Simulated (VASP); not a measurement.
OSZICAR of a VASP run on CdAs$_{2}$ (space group I4_122):

### OSZICAR
```
       N       E                     dE             d eps       ncg     rms          rms(c)
DAV:   1     0.230686273369E+03    0.23069E+03   -0.17560E+04  1560   0.121E+03
DAV:   2    -0.100228526193E+02   -0.24071E+03   -0.23698E+03  1784   0.303E+02
DAV:   3    -0.237202571721E+02   -0.13697E+02   -0.13625E+02  1898   0.713E+01
DAV:   4    -0.238930396880E+02   -0.17278E+00   -0.17253E+00  1862   0.692E+00
DAV:   5    -0.238951769564E+02   -0.21373E-02   -0.21362E-02  1992   0.764E-01    0.798E+00
DAV:   6    -0.231533706617E+02    0.74181E+00   -0.19805E+00  1934   0.150E+01    0.630E+00
DAV:   7    -0.230864198382E+02    0.66951E-01   -0.65492E-01  1832   0.450E+00    0.283E+00
DAV:   8    -0.230801157277E+02    0.63041E-02   -0.82352E-02  1772   0.331E+00    0.466E-01
DAV:   9    -0.230786096712E+02    0.15061E-02   -0.14865E-02  1884   0.150E+00    0.879E-02
DAV:  10    -0.230783957931E+02    0.21388E-03   -0.12160E-03  1898   0.360E-01    0.438E-02
DAV:  11    -0.230784161523E+02   -0.20359E-04   -0.72309E-04  2104   0.233E-01    0.282E-02
DAV:  12    -0.230783981540E+02    0.17998E-04   -0.19181E-04  1840   0.135E-01    0.859E-03
DAV:  13    -0.230783994845E+02   -0.13305E-05   -0.10523E-05  1720   0.210E-02    0.304E-03
DAV:  14    -0.230783993752E+02    0.10931E-06   -0.94309E-07  1846   0.746E-03    0.102E-03
DAV:  15    -0.230783993705E+02    0.47430E-08   -0.22356E-07  1414   0.239E-03
   1 F= -.23078399E+02 E0= -.23078399E+02  d E =0.000000E+00
```

**Question.** Which electronic solver shows in the log?

**Answer.** It is blocked Davidson (ALGO = Normal, or the opening steps of other solvers). The INCAR had ALGO = Normal.

**Question.** Can the final energy be trusted as converged?

**Answer.** The run converged. It stopped with EDIFF = 1E-7, NELM = 100 (PBEsol GGA, plane waves, VASP's PBE PAW potentials (set 64)).

The structure comes from a computed database's CdAs2 entry (I4_122); how it stands against other phases isn't given here. It was relaxed first.
